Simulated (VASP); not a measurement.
These are PBEsol GGA, VASP's PBE PAW potentials (set 64) (plane waves; VASP) values and carry that method's errors. Each cell was relaxed at this level.

Q: Which of these has an unstable (imaginary) mode at Γ?
A. Na2S, Fm-3m (225)
B. GeSe, Fm-3m (225)
C. Mg3ZnO4, Cmmm (65)
D. InSb, F-43m (216)

A: B, GeSe, Fm-3m (225). Its optical Γ-point modes are 71i (×3) cm⁻¹.
